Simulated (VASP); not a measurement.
## CdSnSeS: structure and properties in VASP

What structure does CdSnSeS take at this level, and what are its properties? The steps: rough relaxation of the start cell, full relaxation (BLYP), single point with fields (BLYP), bands along the symmetry lines (BLYP), total and projected DOS (BLYP), band structure (HSE06) and core levels (BLYP). The cell is invented: it takes the structure of a Materials Project entry for SnTePbSe (space group 160 there), with some of its atoms replaced by other elements, volume scaled by an estimate. It may not be a known or stable phase. Left out of this account: 2 further runs (dielectric: a response that the mesh can't converge at so small a gap; bands with BLYP: it ended just at its time limit, and its output was not read).

Calculated with VASP 6.6.1; BLYP; plane waves and PAW (Sn_d, Cd, Se, S), in the first sound run; inputs show where later runs differ.

## Step 1: Set-up

Before any relaxation, the start is as follows. The structure is trigonal, space group R3m (No. 160). Conventional cell: a = 4.222 Å, b = 4.222 Å, c = 20.687 Å, α = 90.00°, β = 90.00°, γ = 120.00°. Nearest to Sn lie 3 Se at 2.91 Å and 3 S at 3.01 Å. Nearest to Cd lie 3 Se at 2.95 Å and 3 S at 3.08 Å. Se has 3 Sn at 2.91 Å and 3 Cd at 2.95 Å nearest. Nearest to S lie 3 Sn at 3.01 Å and 3 Cd at 3.08 Å. It derives from SnTePbSe. it takes the structure of a Materials Project entry for SnTePbSe (space group 160 there), with some of its atoms replaced by other elements, volume scaled by an estimate. Farther neighbours and most contacts between anions are not listed.

Coordinates:

```cif
data_structure
_symmetry_space_group_name_H-M 'R3m:H'
_symmetry_Int_Tables_number 160
_cell_length_a 4.2219
_cell_length_b 4.2219
_cell_length_c 20.6874
_cell_angle_alpha 90.000
_cell_angle_beta 90.000
_cell_angle_gamma 120.000
_cell_volume 319.34
loop_
_atom_site_label
_atom_site_type_symbol
_atom_site_symmetry_multiplicity
_atom_site_Wyckoff_symbol
_atom_site_fract_x
_atom_site_fract_y
_atom_site_fract_z
_atom_site_occupancy
Sn1 Sn 3 a 0.33333 0.66667 0.17139 1
Cd1 Cd 3 a 0.66667 0.33333 0.32808 1
Se1 Se 3 a 0.00000 0.00000 0.24802 1
S1 S 3 a 0.66667 0.33333 0.08584 1
```

## Step 2: Rough relaxation of the start cell

The start is only an estimate, so a cheap relaxation brings it near a minimum before any careful run. BLYP comes from molecular chemistry and underbinds dense solids.

File INCAR:

```
SYSTEM = CdSnSeS
PREC = Normal
ENCUT = 400
EDIFF = 1E-05
NELM = 60
ISMEAR = 0
SIGMA = 0.05
LREAL = .FALSE.
ALGO = Fast
GGA = B5
ALDAX = 1
AGGAX = 1
AGGAC = 1
ALDAC = 0
NBANDS = 25
LORBIT = 11
LWAVE = .FALSE.
LCHARG = .FALSE.
KPAR = 2
IBRION = 2
NSW = 40
ISIF = 3
EDIFFG = -0.04
```

File POSCAR:

```
CdSnSeS
1.0
    2.1109610000      1.2187640000      6.8958070000
   -2.1109610000      1.2187640000      6.8958070000
    0.0000000000     -2.4375280000      6.8958070000
Sn Cd Se S
1 1 1 1
Direct
    0.4952740000      0.4952740000      0.4952740000
    0.0052560000      0.0052560000      0.0052560000
    0.7519760000      0.7519760000      0.7519760000
    0.2474940000      0.2474940000      0.2474940000
```

File KPOINTS:

```
Automatic mesh
0
Gamma
5 5 5
0 0 0
```

Potentials, in the order of the species: Sn_d, Cd, Se and S (PBE family, release 64).

On the command line:

```
$ mpirun -np 2 vasp_std
```

Log:

```text
[banner, memory and clock lines left out]
running    2 mpi-ranks, on    1 nodes
 distrk:  each k-point on    1 cores,    2 groups
 distr:  one band on    1 cores,    1 groups

 POSCAR found type information on POSCAR SnCdSeS
 POSCAR found :  4 types and       4 ions
|                                                                             |
|               ----> ADVICE to this user running VASP <----                  |
|                                                                             |
|     You enforced a specific xc type in the INCAR file but a different       |
|     [... a line on the potential file left out ...]
|     I HOPE YOU KNOW WHAT YOU ARE DOING!                                     |
|                                                                             |

 LDA part: xc-table for (Slater(with rela. corr.)+VWN5), standard interpolation
 POSCAR, INCAR and KPOINTS ok, starting setup
 FFT: planning ... GRIDC
 FFT: planning ... GRID_SOFT
 FFT: planning ... GRID
 WAVECAR not read
 entering main loop
       N       E                     dE             d eps       ncg     rms          rms(c)
DAV:   1     0.295244959077E+03    0.29524E+03   -0.16136E+04   950   0.144E+03
DAV:   2     0.190143131326E+02   -0.27623E+03   -0.26874E+03  1006   0.392E+02
DAV:   3    -0.116659103133E+02   -0.30680E+02   -0.29916E+02  1151   0.124E+02
DAV:   4    -0.126644977032E+02   -0.99859E+00   -0.99638E+00  1072   0.238E+01
DAV:   5    -0.126862139917E+02   -0.21716E-01   -0.21709E-01  1231   0.379E+00    0.564E+00
RMM:   6    -0.114226631267E+02    0.12636E+01   -0.23152E+00  1000   0.713E+00    0.430E+00
RMM:   7    -0.114148862771E+02    0.77768E-02   -0.51587E-01  1002   0.287E+00    0.247E+00
RMM:   8    -0.114174650162E+02   -0.25787E-02   -0.61707E-02  1112   0.168E+00    0.631E-01
RMM:   9    -0.114195384632E+02   -0.20734E-02   -0.18759E-02  1216   0.771E-01    0.171E-01
RMM:  10    -0.114200238908E+02   -0.48543E-03   -0.42578E-03  1378   0.378E-01    0.934E-02
RMM:  11    -0.114201832900E+02   -0.15940E-03   -0.56762E-04  1136   0.160E-01    0.455E-02
RMM:  12    -0.114201869888E+02   -0.36988E-05   -0.11566E-04   995   0.749E-02    0.319E-02
RMM:  13    -0.114201905015E+02   -0.35127E-05   -0.28557E-05   712   0.383E-02
   1 F= -.11420191E+02 E0= -.11420190E+02  d E =-.114202E+02
 curvature:   0.00 expect dE= 0.000E+00 dE for cont linesearch  0.000E+00
 trial: gam= 0.00000 g(F)=  0.188E+00 g(S)=  0.101E-01 ort = 0.000E+00 (trialstep = 0.100E+01)
 search vector abs. value=  0.198E+00
 bond charge predicted
       N       E                     dE             d eps       ncg     rms          rms(c)
DAV:   1    -0.115530874625E+02   -0.13290E+00   -0.39463E+01  1213   0.378E+01    0.141E+00
RMM:   2    -0.115784936881E+02   -0.25406E-01   -0.50167E-01  1028   0.596E+00    0.575E-01
RMM:   3    -0.115825060232E+02   -0.40123E-02   -0.98000E-02  1142   0.239E+00    0.365E-01
RMM:   4    -0.115818123220E+02    0.69370E-03   -0.16979E-02  1244   0.105E+00    0.198E-01
RMM:   5    -0.115819624385E+02   -0.15012E-03   -0.42980E-03  1299   0.461E-01    0.893E-02
RMM:   6    -0.115820098094E+02   -0.47371E-04   -0.60920E-04  1348   0.176E-01    0.246E-02
RMM:   7    -0.115820175087E+02   -0.76993E-05   -0.91489E-05  1041   0.628E-02
   2 F= -.11582018E+02 E0= -.11582018E+02  d E =-.161827E+00
[...]
3 F= -.11712090E+02 E0= -.11712090E+02  d E =-.291899E+00
[...]
4 F= -.11728621E+02 E0= -.11728621E+02  d E =-.165310E-01
[...]
5 F= -.11732290E+02 E0= -.11732290E+02  d E =-.202004E-01
[...]
6 F= -.11739752E+02 E0= -.11739752E+02  d E =-.746242E-02
 trial-energy change:   -0.007462  1 .order   -0.007301   -0.009549   -0.005052
 step:   2.4757(harm=  2.9079)  dis= 0.01681  next Energy=   -11.741879 (dE=-0.959E-02)
 bond charge predicted
       N       E                     dE             d eps       ncg     rms          rms(c)
DAV:   1    -0.117512283334E+02   -0.11484E-01   -0.12450E+00  1042   0.725E+00    0.703E-01
RMM:   2    -0.117452398324E+02    0.59885E-02   -0.29174E-02  1045   0.148E+00    0.359E-01
RMM:   3    -0.117426633276E+02    0.25765E-02   -0.79076E-03  1123   0.660E-01    0.150E-01
RMM:   4    -0.117423424594E+02    0.32087E-03   -0.14506E-03  1185   0.295E-01    0.562E-02
RMM:   5    -0.117423459640E+02   -0.35046E-05   -0.27353E-04  1252   0.131E-01    0.227E-02
RMM:   6    -0.117423510991E+02   -0.51352E-05   -0.52138E-05   953   0.535E-02
   7 F= -.11742351E+02 E0= -.11742351E+02  d E =-.100610E-01
 curvature:  -1.42 expect dE=-0.237E-03 dE for cont linesearch -0.184E-03
 trial: gam=-0.12195 g(F)=  0.958E-04 g(S)=  0.709E-04 ort = 0.978E-03 (trialstep = 0.159E+01)
 search vector abs. value=  0.381E-04
 reached required accuracy - stopping structural energy minimisation
```

The job ended after 77 s (2 MPI ranks of Intel Xeon 6975P-C (Granite Rapids), shared host; peak memory 0.46 GiB).

Lines that name or quote the potential files are left out of all logs, and their timing lines are given in words.

Parts of OUTCAR (step 2):

```text
ion  position               nearest neighbor table
   1  0.495  0.495  0.495-   3 2.91   3 2.91   3 2.91   4 3.01   4 3.01   4 3.01
   2  0.005  0.005  0.005-   3 2.95   3 2.95   3 2.95   4 3.08   4 3.08   4 3.08
   3  0.752  0.752  0.752-   1 2.91   1 2.91   1 2.91   2 2.95   2 2.95   2 2.95
   4  0.247  0.247  0.247-   1 3.01   1 3.01   1 3.01   2 3.08   2 3.08   2 3.08

  LATTYP: Found a trigonal (rhomboedric) cell.
 ALAT       =     7.3139384884
 COS(alpha) =     0.8333950664

 Subroutine GETGRP returns: Found  6 space group operations
 (whereof  6 operations were pure point group operations)

The static configuration has the point symmetry C_3v.

 Found     19 irreducible k-points:

   k-points           NKPTS =     19   k-points in BZ     NKDIM =     19   number of bands    NBANDS=     25

   dimension x,y,z NGX =    36 NGY =   36 NGZ =   36
   dimension x,y,z NGXF=    72 NGYF=   72 NGZF=   72

   ENCUT  =  400.0 eV  29.40 Ry    5.42 a.u.  11.93 11.93 11.93*2*pi/ulx,y,z

   NELECT =      38.0000    total number of electrons

 k-points in reciprocal lattice and weights: Automatic mesh
   0.00000000  0.00000000  0.00000000       0.008
   0.20000000 -0.00000000  0.00000000       0.048
   0.40000000 -0.00000000  0.00000000       0.048
   0.20000000  0.20000000  0.00000000       0.048
   0.40000000  0.20000000  0.00000000       0.096
  -0.40000000  0.20000000 -0.00000000       0.096
  -0.20000000  0.20000000  0.00000000       0.048
   0.40000000  0.40000000  0.00000000       0.048
  -0.40000000  0.40000000  0.00000000       0.048
[...]
0.40000000  0.40000000  0.40000000       0.016
  -0.40000000  0.40000000  0.40000000       0.048

 average (electrostatic) potential at core
       1-103.2810       2 -37.7757       3 -53.7936       4 -86.9927

 E-fermi :   4.3419

 k-point     1 :       0.0000    0.0000    0.0000
  band No.  band energies     occupation
    ...
     15       2.3685      2.00000
     16       2.3685      2.00000
     17       2.5591      2.00000
     18       3.1688      2.00000
     19       3.1688      2.00000
     20       5.5437      0.00000
     21       6.6746      0.00000
     22       6.6746      0.00000
     23       6.9826      0.00000
     24      10.4809      0.00000
    ...

 k-point     2 :       0.2000   -0.0000    0.0000
  band No.  band energies     occupation
    ...
     15       1.3601      2.00000
     16       2.1223      2.00000
     17       2.5124      2.00000
     18       2.8046      2.00000
     19       3.7368      2.00000
     20       5.2433      0.00000
     21       6.7478      0.00000
     22       7.1984      0.00000
     23       7.8987      0.00000
     24       9.5554      0.00000
    ...

 k-point     3 :       0.4000   -0.0000    0.0000
  band No.  band energies     occupation
    ...
     15       0.5341      2.00000
     16       1.7584      2.00000
     17       1.9206      2.00000
     18       2.3653      2.00000
     19       3.1454      2.00000
     20       4.7614      0.00000
     21       7.1356      0.00000
     22       7.6527      0.00000
     23       8.4925      0.00000
     24       9.0402      0.00000
    ...

  Total       -0.0082841     -0.0082841      0.0757608      0.0000000     -0.0000000      0.0000000
  in kB       -0.1264742     -0.1264743      1.1566481      0.0000000     -0.0000000      0.0000000
  external PRESSURE =       0.3012332 kB  Pullay stress =       0.0000000 kB

  energy-cutoff  :      400.00
  volume of cell :      104.94
      direct lattice vectors                 reciprocal lattice vectors
     2.109816564  1.218103259  6.805718416     0.236987427  0.136824744  0.048978420
    -2.109816564  1.218103259  6.805718416    -0.236987427  0.136824744  0.048978420
    -0.000000000 -2.436206519  6.805718416     0.000000000 -0.273649488  0.048978420

 POSITION                                       TOTAL-FORCE (eV/Angst)
 -----------------------------------------------------------------------------------
     -0.00000      0.00000     10.32099         0.000000      0.000000     -0.032783
     -0.00000      0.00000     20.41610        -0.000000     -0.000000      0.028536
     -0.00000      0.00000     15.14274         0.000000     -0.000000     -0.004528
     -0.00000      0.00000      5.16305        -0.000000     -0.000000      0.008775
 -----------------------------------------------------------------------------------
    total drift:                               -0.000000      0.000000      0.000307

  FREE ENERGIE OF THE ION-ELECTRON SYSTEM (eV)
  ---------------------------------------------------
  free  energy   TOTEN  =       -11.7423510991 eV

  energy  without entropy=      -11.7423510991  energy(sigma->0) =      -11.74235110

 reached required accuracy - stopping structural energy minimisation

 total charge
# of ion       s       p       d       tot
------------------------------------------
    1        1.424   0.588   9.984  11.995
    2        0.405   0.203   9.574  10.182
    3        1.474   2.337   0.015   3.827
    4        1.362   2.323   0.000   3.686
--------------------------------------------------
tot          4.666   5.452  19.573  29.691

[... 3 further parts left out ...]
```

CONTCAR:

```
CdSnSeS
   1.00000000000000
     2.1098165641563513    1.2181032593054244    6.8057184161233089
    -2.1098165641563513    1.2181032593054244    6.8057184161233089
    -0.0000000000000000   -2.4362065186108488    6.8057184161233089
  Sn              Cd              Se              S
     1     1     1     1
Direct
     0.5055058855209751    0.5055058855209751    0.5055058855209751
     0.9999481820475404    0.9999481820475404    0.9999481820475404
     0.7416676960378993    0.7416676960378993    0.7416676960378993
     0.2528782363935925    0.2528782363935925    0.2528782363935925
```

The gap is read on the k-mesh alone, so it is an upper bound where the band edges lie off the mesh. This relaxation is a rough one on cheap settings, only to bring the start near its minimum. The PAW data sets were made with PBE, which is usual practice but a small mismatch for other functionals. The run keeps the 6 symmetry operations of its start, so it cannot find a distortion of lower symmetry.

Relaxation path:

```
step  energy less that of the first step (eV)  largest force (eV/Å)  pressure (GPa)  volume (Å³)
   1                                   0.0000                1.3580            0.16       106.45
   2                                  -0.1618                0.8502           -0.46       106.86
   3                                  -0.2919                0.1873           -1.32       107.75
   4                                  -0.3084                0.2090            0.96       102.95
   5                                  -0.3121                0.1533            0.22       104.33
   6                                  -0.3196                0.0840            0.14       104.67
   7                                  -0.3222                0.0328            0.03       104.94
```

```
conventional cell, symmetrised  before   after  change
                         a (Å)   4.222   4.220  -0.1 %
                         b (Å)   4.222   4.220  -0.1 %
                         c (Å)  20.687  20.417  -1.3 %
              volume (Å³/atom)   26.61   26.24  -1.4 %
```

The atoms that moved most (Å, as changes of fractional coordinates times the final cell):

```
atom     dx     dy      dz  length
 Se3  0.000  0.000  -0.210   0.210
 Sn1  0.000  0.000   0.209   0.209
  S4  0.000  0.000   0.110   0.110
 Cd2  0.000  0.000  -0.108   0.108
```

The relaxed structure:

```xyz
4
Lattice="2.1098 1.2181 6.8057 -2.1098 1.2181 6.8057 0.0000 -2.4362 6.8057" Properties=species:S:1:pos:R:3 pbc="T T T"
Sn    0.0000    0.0000   10.3210
Cd    0.0000    0.0000   -0.0011
Se    0.0000    0.0000   15.1427
S     0.0000    0.0000    5.1631
```

Numbers from this step:

| Quantity | Value |
| --- | --- |
| electrons | 38 |
| bands | 25 |
| irreducible k-points | 19 |
| symmetry operations | 6 |
| free energy (TOTEN) | -11.74 eV |
| Fermi energy | 4.342 eV |
| pressure | 0.03012 GPa |
| metallic | no |
| valence top at k | -0.2, 0.2, 0 |
| conduction bottom at k | 0.4, 0, 0 |
| least direct gap at k | 0.4, 0.4, 0.4 |
| SCF cycles over all ionic steps | 56 |
| gap on the k-mesh | 0.7047 eV |
| least direct gap on the k-mesh | 1.018 eV |

It ends with a largest force of 0.033 eV/Å and a pressure of 0.03 GPa.

(Part 1 of 5 ends here.)

[Lines on the potential files, build, host, timing and source positions are cut from VASP's logs without a mark.]

[Logs are printed without paths, hosts, clocks, repeated set-up lines and the standing remarks that a program may print on its own settings, such as how far it seeks lower states.]

[Hosts, paths, dates, database ids (printed as entryN), source tags and the programs' standing remarks are cut or masked in the printed files.]

[A measured line is paired with the nearest computed mode of its activity, which favours agreement.]

[In band tables of VASP the shares of atoms and orbitals are scaled to a sum of 1 inside the atoms' spheres.]
